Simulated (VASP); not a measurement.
# Ag₈C: nudged elastic band

Ag₈C, defect, 9 atoms in the cell. PBE, nudged elastic band; PAW potentials Ag, C (PBE set).

Path: an interstitial C atom hops to the next site of its kind; Moving images: 1.

## Input

INCAR.step1:
```
SYSTEM = Ag8C
PREC = Normal
ENCUT = 400
EDIFF = 1E-6
ISMEAR = 1
SIGMA = 0.1
LREAL = .FALSE.
LASPH = .TRUE.
NELM = 100
ALGO = Normal
LWAVE = .FALSE.
LCHARG = .FALSE.
IBRION = 2
NSW = 100
ISIF = 2
EDIFFG = -0.02
POTIM = 0.5
KPAR = 8
```

INCAR.step3, as INCAR.step1 but for:
```
- IBRION = 2
- ISIF = 2
- EDIFFG = -0.02
- POTIM = 0.5
+ IBRION = 1
+ POTIM = 0.3
+ EDIFFG = -0.05
+ SPRING = -5
+ IMAGES = 1
```

KPOINTS:
```
k-points
0
Gamma
  7 7 7
```

00/POSCAR:
```
Ag8C
1.0
   -4.3950000000      2.5374544331      4.7900000000
    4.3950000000     -2.5374544331      4.7900000000
    1.4650000000      2.5374544331     -4.7900000000
Ag C
8 1
Direct
    0.5244162037      0.7019665803      0.4834672281
    0.0409489755      0.2184993522      0.5165327719
    0.0371612924      0.6971300344      0.0000000000
    0.5416915248      0.2087423047      0.0000000000
    0.4755837964      0.2980334198      0.5165327719
    0.9590510245      0.7815006479      0.4834672281
    0.9628387076      0.3028699656      1.0000000000
    0.4583084751      0.7912576954      0.0000000000
    0.0000000000      0.0000000000      0.0000000000
```

01/POSCAR:
```
Ag8C
1.0
   -4.3950000000      2.5374544331      4.7900000000
    4.3950000000     -2.5374544331      4.7900000000
    1.4650000000      2.5374544331     -4.7900000000
Ag C
8 1
Direct
    0.5119281025      0.7046950995      0.4378154016
    0.0740464874      0.2667219495      0.5619607085
    0.0776124308      0.7044011200      0.0000074584
    0.5555716396      0.2236055316      0.0005175540
    0.4704590035      0.2943050476      0.4918756777
    0.9785859689      0.8024346442      0.5081297271
    0.9738410178      0.3096760411      0.9999967918
    0.4689962604      0.8046999694      0.0000038157
   -0.1110409110     -0.1105394026     -0.0003071349
```

02/POSCAR:
```
Ag8C
1.0
   -4.3950000000      2.5374544331      4.7900000000
    4.3950000000     -2.5374544331      4.7900000000
    1.4650000000      2.5374544331     -4.7900000000
Ag C
8 1
Direct
    0.5592784390      0.7368288609      0.4834672597
    0.0758111792      0.2533616012      0.5165327403
    0.0806477182      0.7406164989      0.0000000000
    0.5690354491      0.2360862640      0.0000000000
    0.4797443763      0.3021939544      0.4834672597
    0.9962771166      0.8187266947      0.5165327403
    0.9865201065      0.3194692916      1.0000000000
    0.4749078373      0.8149390567      0.0000000000
   -0.2222222222     -0.2222222222      0.0000000000
```

POSCAR.step1:
```
Ag8C
1.0
   -4.3950000000      2.5374544331      4.7900000000
    4.3950000000     -2.5374544331      4.7900000000
    1.4650000000      2.5374544331     -4.7900000000
Ag C
8 1
Direct
    0.5416666667      0.7083333334      0.5000000000
    0.0416666666      0.2083333334      0.5000000000
    0.0416666666      0.7083333334      0.0000000000
    0.5416666666      0.2083333334      0.0000000000
    0.4583333334      0.2916666667      0.5000000000
    0.9583333334      0.7916666667      0.5000000000
    0.9583333334      0.2916666666      0.0000000000
    0.4583333333      0.7916666667      0.0000000000
    0.0000000000      0.0000000000      0.0000000000
```

POSCAR.step2:
```
Ag8C
1.0
   -4.3950000000      2.5374544331      4.7900000000
    4.3950000000     -2.5374544331      4.7900000000
    1.4650000000      2.5374544331     -4.7900000000
Ag C
8 1
Direct
    0.5416666667      0.7083333334      0.5000000000
    0.0416666666      0.2083333334      0.5000000000
    0.0416666666      0.7083333334      0.0000000000
    0.5416666666      0.2083333334      0.0000000000
    0.4583333334      0.2916666667      0.5000000000
    0.9583333334      0.7916666667      0.5000000000
    0.9583333334      0.2916666666      0.0000000000
    0.4583333333      0.7916666667      0.0000000000
   -0.2500000000     -0.2500000000      0.0000000000
```

Commands (each step's output is kept before the next begins):
```
cat potpaw_PBE.64/Ag/POTCAR potpaw_PBE.64/C/POTCAR > POTCAR
cp INCAR.step1 INCAR
cp POSCAR.step1 POSCAR
mpirun -np 8 vasp_std > vasp.out
cp POSCAR.step2 POSCAR
mpirun -np 8 vasp_std > vasp.out
# 00 and 02 hold the relaxed ends, the second shifted as a whole so that the mean position stays; the images between are interpolated (pair-distance (IDPP))
cp INCAR.step3 INCAR
mpirun -np 8 vasp_std > vasp.out
```

## Result

- Barrier (eV): 1.858
- Barrier of the reverse step (eV): 1.858
- Energy of the second end over the first (eV): 0.000
- Top of the path (share of its length): 0.50
- Length of the path (Å): 2.39
- Steps of the band: 7
- Ionic steps, all stages: 29
- Electronic steps, all stages: 190

Energy along the relaxed band:

| Image | Distance along the path (Å) | Energy above the first end (eV) | Slope along the path (eV/Å) | Largest force across the path (eV/Å) |
|---|---|---|---|---|
| 0 | 0.000 | 0.000 | relaxed end |  |
| 1 | 1.194 | 1.858 | -0.006 | 0.023 |
| 2 | 2.388 | -0.000 | relaxed end |  |

The two ends have the same energy within 0.01 eV.

Limits: the cell holds 9 atoms, so the vacancy or interstitial meets its own images and the barrier isn't that of a lone defect; the middle image stays on the straight, symmetric line between the sites; a way around it wasn't tried; a single image in the middle can't show two humps with a dip between them, and says nothing of the springs.

VASP 6.6.1 took 571 s on 8 cores (Intel Xeon 6975P-C (Granite Rapids)), a shared host.
